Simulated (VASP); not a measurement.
# Sb2AsS2 (P1) in VASP: notebook

Runs on Sb2AsS2. Level: PBE. Tasks: single point.

Everything below comes from runs of VASP 6.6.1. Logs are shortened: lines on timing, memory, paths and dates and some standing lists are left out, and cuts for length are marked.

## 1. The cell of the first run

The typed cell holds 10 atoms: a = 3.868 Å, b = 5.714 Å, c = 11.546 Å, α = 92.89°, β = 79.22°, γ = 109.18°.

## 2. Single point, PBE

Contents of INCAR:

```
PREC = Accurate ; ENCUT = 400
EDIFF = 1E-6 ; ISMEAR = -1
SIGMA = 0.05 ; LREAL = F
LASPH = T ; NELM = 120
ALGO = Normal ; ISIF = 2
LWAVE = F ; LCHARG = F
GGA = PE ; NBANDS = 38
GGA_COMPAT = F
```

Contents of KPOINTS:

```
regular mesh
0
Gamma
  4 3 2
```

Contents of POSCAR:

```
Sb2AsS2
1.0
    0.0203290000      3.8677000000     -0.0390380000
    5.3863620000     -1.9062500000     -0.0241050000
    0.0545000000      2.0449990000    -11.3636040000
Sb As S
4 2 4
Direct
    0.9857606023      0.7501687135      0.8262976306
    0.0523378061      0.2466736966      0.1900220007
    0.8052307868      0.2342145238      0.5975642639
    0.1292902092      0.7687883630      0.4001327506
    0.3850502851      0.7792789994      0.9867802404
    0.6195871919      0.2256006700      0.0202483694
    0.1949949350      0.1589422780      0.7686110396
    0.8446741029      0.8305140274      0.2329802298
    0.5809172183      0.7859408637      0.5911290159
    0.4173607287      0.2264867207      0.4166790403
```

Potentials or basis: VASP PAW PBE potentials, release 64 (Sb, As, S).

On the command line:

```console
$ cat potpaw_PBE.64/Sb/POTCAR potpaw_PBE.64/As/POTCAR potpaw_PBE.64/S/POTCAR > POTCAR
$ mpirun -np 1 vasp_std > vasp.out
```

OUTCAR:

```text
PREC = Accurate
   ENCUT = 400
   EDIFF = 1E-6
   ISMEAR = -1
   LREAL = F
   LASPH = T
   NELM = 120
   ISIF = 2
   GGA = PE

 ion  position               nearest neighbor table
   1  0.986  0.750  0.826-   7 2.29   5 2.59   5 2.73   9 3.18
   2  0.052  0.247  0.190-   8 2.29   6 2.69   6 2.78  10 3.21  10 3.22   4 3.72
   3  0.805  0.234  0.598-   9 2.42   7 2.71  10 2.78   7 2.83  10 2.86   4 3.64
   4  0.129  0.769  0.400-   8 2.49  10 2.50   9 2.78   8 2.99   9 3.04   3 3.64   2 3.72
   5  0.385  0.779  0.987-   6 2.45   1 2.59   1 2.73
   6  0.620  0.226  0.020-   5 2.45   2 2.69   2 2.78
   7  0.195  0.159  0.769-   1 2.29   3 2.71   3 2.83
   8  0.845  0.831  0.233-   2 2.29   4 2.49   4 2.99
   9  0.581  0.786  0.591-   3 2.42   4 2.78   4 3.04   1 3.18
  10  0.417  0.226  0.417-   4 2.50   3 2.78   3 2.86   2 3.21   2 3.22

  LATTYP: Found a triclinic cell.
 ALAT       =    16.6698681398
 B/A-ratio  =     0.3427608747
 C/A-ratio  =     1.3611044840
 COS(alpha) =     0.0046339540
 COS(beta)  =     0.6814190988
 COS(gamma) =     0.7267988625

  Lattice vectors:

 A1 = ( -10.8068950000,   5.6352010000,  11.3727760000)
 A2 = (  -5.3863620000,   1.9062500000,   0.0241050000)
 A3 = (  -0.0886710000,  -0.2222980000,  22.6881700000)

Analysis of symmetry for initial positions (statically):
=====================================================================
 Subroutine PRICEL returns:
 Original cell was already a primitive cell.

 Routine SETGRP: Setting up the symmetry group for a
 triclinic supercell.

 Subroutine GETGRP returns: Found  1 space group operations
 (whereof  1 operations were pure point group operations)
 out of a pool of  2 trial point group operations.

The static configuration has the point symmetry C_1 .

Analysis of symmetry for dynamics (positions and initial velocities):
=====================================================================
 Subroutine PRICEL returns:
 Original cell was already a primitive cell.

 Routine SETGRP: Setting up the symmetry group for a
 triclinic supercell.

 Subroutine GETGRP returns: Found  1 space group operations
 (whereof  1 operations were pure point group operations)
 out of a pool of  2 trial point group operations.

The dynamic configuration has the point symmetry C_1 .

 Subroutine INISYM returns: Found  1 space group operations
 (whereof  1 operations are pure point group operations),
 and found     1 'primitive' translations

----------------------------------------------------------------------------------------

                                     Primitive cell

  volume of cell :     236.7383

  direct lattice vectors                    reciprocal lattice vectors
     0.020329000  3.867700000 -0.039038000     0.091709566  0.258543618  0.046967460
     5.386362000 -1.906250000 -0.024105000     0.185315103 -0.000966819  0.000714785
     0.054500000  2.044999000-11.363604000    -0.000708154 -0.000886138 -0.088163117

  length of vectors
     3.867950429  5.713778584 11.546275894     0.278318863  0.185319004  0.088170414

  position of ions in fractional coordinates (direct lattice)
     0.985760602  0.750168714  0.826297631
     0.052337806  0.246673697  0.190022001
     0.805230787  0.234214524  0.597564264
     0.129290209  0.768788363  0.400132751
     0.385050285  0.779278999  0.986780240
     0.619587192  0.225600670  0.020248369
     0.194994935  0.158942278  0.768611040
     0.844674103  0.830514027  0.232980230
     0.580917218  0.785940864  0.591129016
     0.417360729  0.226486721  0.416679040

  ion indices of the primitive-cell ions
   primitive index   ion index
                 1           1
                 2           2
                 3           3
                 4           4
                 5           5
                 6           6
                 7           7
                 8           8
                 9           9
                10          10

----------------------------------------------------------------------------------------

 KPOINTS: regular mesh

Automatic generation of k-mesh.
 Grid dimensions read from file:
 generate k-points for:    4    3    2

 Generating k-lattice:

  Cartesian coordinates                     Fractional coordinates (reciprocal lattice)
     0.022927392  0.064635905  0.011741865     0.250000000 -0.000000000  0.000000000
     0.061771701 -0.000322273  0.000238262    -0.000000000  0.333333333  0.000000000
    -0.000354077 -0.000443069 -0.044081558    -0.000000000 -0.000000000  0.500000000

  Length of vectors
     0.069579716  0.061773001  0.044085207

  Shift w.r.t. Gamma in fractional coordinates (k-lattice)
     0.000000000  0.000000000  0.000000000

 Subroutine IBZKPT returns following result:
 ===========================================

 Found     14 irreducible k-points:

 Following reciprocal coordinates:
            Coordinates               Weight
  0.000000  0.000000  0.000000      1.000000
  0.250000 -0.000000  0.000000      2.000000
  0.500000 -0.000000  0.000000      1.000000
 -0.000000  0.333333  0.000000      2.000000
  0.250000  0.333333  0.000000      2.000000
  0.500000  0.333333  0.000000      2.000000
 -0.250000  0.333333 -0.000000      2.000000
 -0.000000  0.000000  0.500000      1.000000
  0.250000 -0.000000  0.500000      2.000000
  0.500000 -0.000000  0.500000      1.000000
 -0.000000  0.333333  0.500000      2.000000
  0.250000  0.333333  0.500000      2.000000
  0.500000  0.333333  0.500000      2.000000
 -0.250000  0.333333  0.500000      2.000000
   k-points           NKPTS =     14   k-points in BZ     NKDIM =     14   number of bands    NBANDS=     38
   number of dos      NEDOS =    301   number of ions     NIONS =     10
   total plane-waves  NPLWV =  89600
   dimension x,y,z NGX =    28 NGY =   40 NGZ =   80
   dimension x,y,z NGXF=    56 NGYF=   80 NGZF=  160
   ions per type =               4   2   4
   NGX,Y,Z   is equivalent  to a cutoff of  12.03, 11.64, 11.52 a.u.
   NGXF,Y,Z  is equivalent  to a cutoff of  24.07, 23.28, 23.04 a.u.
 SYSTEM =  unknown system
   PREC   = accura    normal or accurate (medium, high low for compatibility)
   ISTART =      0    job   : 0-new  1-cont  2-samecut
   ICHARG =      2    charge: 1-file 2-atom 10-const
   ISPIN  =      1    spin polarized calculation?
   LNONCOLLINEAR =      F non collinear calculations
   LSORBIT =      F    spin-orbit coupling
   LASPH  =      T    aspherical Exc in radial PAW
   ENCUT  =  400.0 eV  29.40 Ry    5.42 a.u.   6.31  9.32 18.83*2*pi/ulx,y,z
   NELM   =    120;   NELMIN=  2; NELMDL= -5     # of ELM steps
   EDIFF  = 0.1E-05   stopping-criterion for ELM
   LREAL  =      F    real-space projection
   EDIFFG = 0.1E-04   stopping-criterion for IOM
   NSW    =      0    number of steps for IOM
   IBRION =     -1    ionic relax: 0-MD 1-quasi-New 2-CG
   NFREE  =      0    steps in history (QN), initial steepest desc. (CG)
   ISIF   =      2    stress and relaxation
   ISYM   =      2    0-nonsym 1-usesym 2-fastsym
   POTIM  = 0.5000    time-step for ionic-motion
   TEBEG  =    0.0;   TEEND  =   0.0 temperature during run
   PSTRESS=    0.0 pullay stress
   NELECT =      54.0000    total number of electrons
   NUPDOWN=      -1.0000    fix difference up-down
   EMIN   =  10.00;   EMAX   =-10.00  energy-range for DOS
   EFERMI =   0.00;   METHOD = LEGACY
   ISMEAR =    -1;   SIGMA  =   0.05  broadening in eV -4-tet -1-fermi 0-gaus
   EFERMI_NEDOS =   21; number of points for ismear=-14 and -15
   IALGO  =     38    algorithm
   IMIX   =      4    mixing-type and parameters
     AMIX     =   0.40;   BMIX     =  1.00
     AMIX_MAG =   1.60;   BMIX_MAG =  1.00
  volume/ion in A,a.u.               =      23.67       159.76
  Fermi-wavevector in a.u.,A,eV,Ry     =   1.000268  1.890233 13.613133  1.000537
  Thomas-Fermi vector in A             =   2.132614
   LORBIT       =      0    0 simple, 1 ext, 2 COOP (PROOUT), +10 PAW based schemes
   GGA     = PE    functional components
   LHFCALC =     F    Hartree Fock is set to
   AEXX    =    0.0000 exact exchange contribution
   IVDW    =     0    specifies the selected vdW correction
   LEPSILON=     F    determine dielectric tensor
   LRPA    =     F    only Hartree local field effects (RPA)
 non-spin polarized calculation
  energy-cutoff  :      400.00
  volume of cell :      236.74
 maximum number of plane-waves:      4313
 NGX is ok and might be reduce to    28
   NGX = 13   NGY = 19   NGZ = 37

 number of electron      53.9999997 magnetization

 Free energy of the ion-electron system (eV)
  ---------------------------------------------------
  ext. energy  EPLUGINS =         0.00000000
  ---------------------------------------------------
  free energy    TOTEN  =       -42.98907236 eV

  energy without entropy =      -42.98589507  energy(sigma->0) =      -42.98748372

 E-fermi :   6.4979     XC(G=0):  -9.7525

 val. band max:        6.3420576381   @ k =  -0.0000   0.3333   0.5000
 cond. band min:       6.6887087603   @ k =   0.2500   0.3333   0.0000
 fundamental gap:      0.3466511221
 Fermi energy:         6.4979440851

 k-point     1 :       0.0000    0.0000    0.0000
  band No.  band energies     occupation
      1      -8.8695      2.00000
      2      -8.1614      2.00000
      3      -7.5044      2.00000
      4      -6.3329      2.00000
      5      -5.9171      2.00000
      6      -4.4146      2.00000
[... 30 lines left out ...]
     37      10.4252      0.00000
     38      10.6241      0.00000

 k-point     2 :       0.2500   -0.0000    0.0000
  band No.  band energies     occupation
      1      -8.4323      2.00000
      2      -7.8716      2.00000
      3      -7.2002      2.00000
      4      -6.4334      2.00000
      5      -5.6982      2.00000
      6      -4.0178      2.00000
[... 30 lines left out ...]
     37      10.4327      0.00000
     38      10.7317      0.00000
[... 449 lines left out ...]
     37      10.1556      0.00000
     38      10.4099      0.00000

 k-point    14 :      -0.2500    0.3333    0.5000
  band No.  band energies     occupation
      1      -8.3627      2.00000
      2      -7.8956      2.00000
      3      -7.0921      2.00000
      4      -6.4958      2.00000
      5      -5.7254      2.00000
      6      -4.1276      2.00000
[... 30 lines left out ...]
     37      10.1154      0.00000
     38      10.5237      0.00000

------------------------ aborting loop because EDIFF is reached ----------------------------------------

  FORCE on cell =-STRESS in cart. coord.  units (eV):
  Direction    XX          YY          ZZ          XY          YZ          ZX
  --------------------------------------------------------------------------------------
  -------------------------------------------------------------------------------------
  Total       14.7948477      6.9793306      3.9101793     -0.8814059     -0.9721261      2.1621447
  in kB      100.1273207     47.2341241     26.4629811     -5.9651046     -6.5790732     14.6327804
  external PRESSURE =      57.9414753 kB  Pullay stress =       0.0000000 kB

 VOLUME and BASIS-vectors are now :
 -----------------------------------------------------------------------------
  energy-cutoff  :      400.00
  volume of cell :      236.74
      direct lattice vectors                 reciprocal lattice vectors
     0.020329000  3.867700000 -0.039038000     0.091709566  0.258543618  0.046967460
     5.386362000 -1.906250000 -0.024105000     0.185315103 -0.000966819  0.000714785
     0.054500000  2.044999000-11.363604000    -0.000708154 -0.000886138 -0.088163117

 POSITION                                       TOTAL-FORCE (eV/Angst)
 -----------------------------------------------------------------------------------
      4.10575      4.07239     -9.44628        -2.466012     -0.653675     -0.112592
      1.34009      0.12080     -2.16732         2.539699     -0.346023      1.030333
      1.31050      3.88994     -6.82756         0.091882     -0.014600     -0.439240
      4.16541     -0.14718     -4.57053         0.023909      0.513610     -0.682243
      4.25909      2.02172    -11.24720        -0.113808      0.841096     -0.550715
      1.22887      2.00773     -0.25972         0.204413      0.262427     -0.156615
      0.90197      2.02301     -8.74563         2.844910     -0.090377      0.717341
      4.50332      2.16022     -2.70049        -2.533218     -0.703538     -0.242135
      4.27739      1.95747     -6.75898        -0.549643      0.295933      0.768214
      1.25113      2.03459     -4.75673        -0.042132     -0.104853     -0.332347
 -----------------------------------------------------------------------------------
    total drift:                               -0.000002      0.000153     -0.000422

  FREE ENERGIE OF THE ION-ELECTRON SYSTEM (eV)
  ---------------------------------------------------
  free  energy   TOTEN  =       -42.9890723627 eV

  energy  without entropy=      -42.9858950750  energy(sigma->0) =      -42.98748372
```

Run time: 1.7 min. Hardware: 1 thread of Intel Xeon 6975P-C, shared host; peak memory 0.32 GiB.

Results:

```
Free energy            : -42.9891 eV
Pressure               : 5.8 GPa
Largest force          : 2.935 eV/Å
Band gap on the k mesh : 0.35 eV, indirect (least direct gap 0.79 eV)
```

Forces in eV/Å, atoms in the order of the input:
```
Sb  -2.466 -0.654 -0.113
Sb   2.540 -0.346  1.030
Sb   0.092 -0.015 -0.439
Sb   0.024  0.514 -0.682
As  -0.114  0.841 -0.551
As   0.204  0.262 -0.157
S    2.845 -0.090  0.717
S   -2.533 -0.704 -0.242
S   -0.550  0.296  0.768
S   -0.042 -0.105 -0.332
```

Stress tensor (GPa, compression positive):
```
10.01 -0.60  1.46
-0.60  4.72 -0.66
 1.46 -0.66  2.65
```

Levels at points of the mesh, in eV from the valence-band top:
| k point | band 24 | band 25 | band 26 | band 27 | band 28 | band 29 | band 30 | band 31 |
| --- | --- | --- | --- | --- | --- | --- | --- | --- |
| (0.00, 0.00, 0.00) | -1.43 | -1.08 | -0.60 | -0.48 | 0.93 | 1.35 | 1.67 | 1.89 |
| (0.50, 0.00, 0.00) | -2.01 | -1.53 | -1.31 | -1.02 | 1.05 | 1.41 | 1.69 | 1.80 |
| (0.00, 0.00, 0.50) | -1.46 | -0.97 | -0.88 | -0.36 | 1.25 | 1.49 | 1.66 | 1.82 |
| (0.50, 0.00, 0.50) | -1.72 | -1.64 | -1.55 | -1.19 | 1.20 | 1.40 | 1.60 | 1.77 |

Caveat: the k points lie up to 0.44 Å⁻¹ apart; spin-orbit coupling is left out, which moves the levels of the heavy elements; forces of over 1 eV/Å act on the atoms, so gaps and moduli don't describe the material at rest.

## 3. Single point, PBE

Contents of INCAR:

```
SYSTEM = Sb2AsS2
ALGO = Normal ; EDIFF = 1E-6
ENCUT = 400 ; GGA = PE
GGA_COMPAT = .FALSE. ; ISIF = 2
ISMEAR = -1 ; LASPH = .TRUE.
LCHARG = .FALSE. ; LREAL = .FALSE.
LWAVE = .FALSE. ; NBANDS = 38
NELM = 120 ; PREC = Accurate
SIGMA = 0.05
```

Contents of KPOINTS:

```
k-points
0
G
  4 3 2
  0 0 0
```

Contents of POSCAR:

```
Sb2AsS2
1.0
    0.0203290000      3.8677000000     -0.0390380000
    5.3863620000     -1.9062500000     -0.0241050000
    0.0545000000      2.0449990000    -11.3636040000
Sb As S
4 2 4
Direct
    0.9924309219      0.7505205453      0.8262481853
    0.0472561972      0.2485545413      0.1886163761
    0.8035161868      0.2373171682      0.5976356449
    0.1271713242      0.7655698072      0.4009654354
    0.3904992775      0.7807478841      0.9895010211
    0.6275147401      0.2287346689      0.0200463190
    0.2017024838      0.1618547118      0.7648536002
    0.8298914512      0.8196798815      0.2323407533
    0.5662928828      0.7788343180      0.5907019690
    0.4173257509      0.2227191590      0.4177095393
```

Potentials or basis: VASP PAW PBE potentials, release 64 (Sb, As, S).

On the command line:

```console
$ cat potpaw_PBE.64/Sb/POTCAR potpaw_PBE.64/As/POTCAR potpaw_PBE.64/S/POTCAR > POTCAR
$ mpirun -np 1 vasp_std > vasp.out
```

It took 1.8 min on 1 thread of Intel Xeon 6975P-C, shared host; peak memory 0.32 GiB.

The run converged. Its results:

* Free energy: -43.2531 eV
* Pressure: 4.7 GPa
* Largest force: 2.453 eV/Å
* Band gap on the k mesh: 0.29 eV, indirect (least direct gap 0.77 eV)

Forces in eV/Å, atoms in the order of the input:
```
Sb  -2.094 -0.619 -0.252
Sb   1.517 -0.068  0.727
Sb  -0.317  0.029 -0.285
Sb   0.025  0.392 -0.531
As  -0.046  0.779 -0.276
As   0.106 -0.004 -0.135
S    2.406 -0.197  0.434
S   -1.450 -0.575 -0.166
S   -0.104  0.436  0.737
S   -0.043 -0.173 -0.252
```

Stress tensor (GPa, compression positive):
```
 7.19 -0.68  0.98
-0.68  4.50 -0.61
 0.98 -0.61  2.27
```

Levels at points of the mesh, in eV from the valence-band top:
| k point | band 24 | band 25 | band 26 | band 27 | band 28 | band 29 | band 30 | band 31 |
| --- | --- | --- | --- | --- | --- | --- | --- | --- |
| (0.00, 0.00, 0.00) | -1.39 | -1.14 | -0.60 | -0.40 | 0.97 | 1.33 | 1.73 | 1.94 |
| (0.50, 0.00, 0.00) | -2.05 | -1.54 | -1.28 | -1.05 | 1.09 | 1.50 | 1.69 | 1.77 |
| (0.00, 0.00, 0.50) | -1.47 | -1.02 | -0.93 | -0.37 | 1.35 | 1.54 | 1.72 | 1.92 |
| (0.50, 0.00, 0.50) | -1.75 | -1.63 | -1.50 | -1.22 | 1.21 | 1.47 | 1.58 | 1.78 |

Caveat: the k points lie up to 0.44 Å⁻¹ apart; spin-orbit coupling is left out, which moves the levels of the heavy elements; forces of over 1 eV/Å act on the atoms, so gaps and moduli don't describe the material at rest.

## 4. Single point, PBE

Contents of INCAR:

```
PREC = Accurate
ENCUT = 400
EDIFF = 1E-6
ISMEAR = -1
SIGMA = 0.05
LREAL = F
LASPH = T
NELM = 120
ALGO = Normal
ISIF = 2
LWAVE = F
LCHARG = T
GGA = PE
LELF = T
LVHAR = T
NBANDS = 38
GGA_COMPAT = F
```

Contents of KPOINTS:

```
Automatic mesh
0
Gamma
  4 3 2
```

Contents of POSCAR:

```
Sb2AsS2
1.0
    0.0203290000      3.8677000000     -0.0390380000
    5.3863620000     -1.9062500000     -0.0241050000
    0.0545000000      2.0449990000    -11.3636040000
Sb As S
4 2 4
Direct
    0.9970420155      0.7496710101      0.8262879148
    0.0433855581      0.2510305973      0.1871989927
    0.8019441781      0.2398030946      0.5977798284
    0.1256064705      0.7628325927      0.4018175479
    0.3960946615      0.7819883361      0.9919363987
    0.6342965452      0.2314815597      0.0199432740
    0.2096141878      0.1694275456      0.7611864185
    0.8138399227      0.8072528507      0.2319884156
    0.5553520369      0.7724906592      0.5895764477
    0.4165837418      0.2193760493      0.4188523592
```

On the command line:

```console
$ cat potpaw_PBE.64/Sb/POTCAR potpaw_PBE.64/As/POTCAR potpaw_PBE.64/S/POTCAR > POTCAR
$ mpirun -np 1 vasp_std > vasp.out
```

Wall time 1.8 min (1 thread of Intel Xeon 6975P-C, shared host); peak memory 0.32 GiB.

Results (log left out):

| Item | Value |
| --- | --- |
| Free energy | -43.4544 eV |
| Pressure | 3.6 GPa |
| Largest force | 1.602 eV/Å |
| Band gap on the k mesh | 0.26 eV, indirect (least direct gap 0.74 eV) |

Forces in eV/Å, atoms in the order of the input:
```
Sb  -1.381 -0.576 -0.272
Sb   0.645  0.173  0.417
Sb  -0.533  0.087 -0.114
Sb   0.008  0.300 -0.383
As   0.010  0.686 -0.030
As   0.017 -0.253 -0.057
S    1.577 -0.276  0.030
S   -0.497 -0.446 -0.096
S    0.208  0.529  0.637
S   -0.054 -0.223 -0.133
```

Stress tensor (GPa, compression positive):
```
 4.26 -0.71  0.43
-0.71  4.43 -0.54
 0.43 -0.54  2.09
```

Levels at points of the mesh, in eV from the valence-band top:
```csv
k point,band 23,band 24,band 25,band 26,band 27,band 28,band 29,band 30,band 31,band 32
"(0.00, 0.00, 0.00)",-1.75,-1.37,-1.17,-0.58,-0.28,1.02,1.32,1.83,2.00,2.41
"(0.50, 0.00, 0.00)",-2.21,-2.05,-1.54,-1.21,-1.05,1.14,1.61,1.73,1.79,2.16
"(0.00, 0.00, 0.50)",-1.72,-1.48,-1.05,-0.98,-0.35,1.48,1.61,1.84,2.01,2.27
"(0.50, 0.00, 0.50)",-2.04,-1.75,-1.61,-1.39,-1.22,1.25,1.57,1.62,1.83,1.85
```

Caveat: the k points lie up to 0.44 Å⁻¹ apart; spin-orbit coupling is left out, which moves the levels of the heavy elements; forces of over 1 eV/Å act on the atoms, so gaps and moduli don't describe the material at rest. A k mesh can miss the band edges.
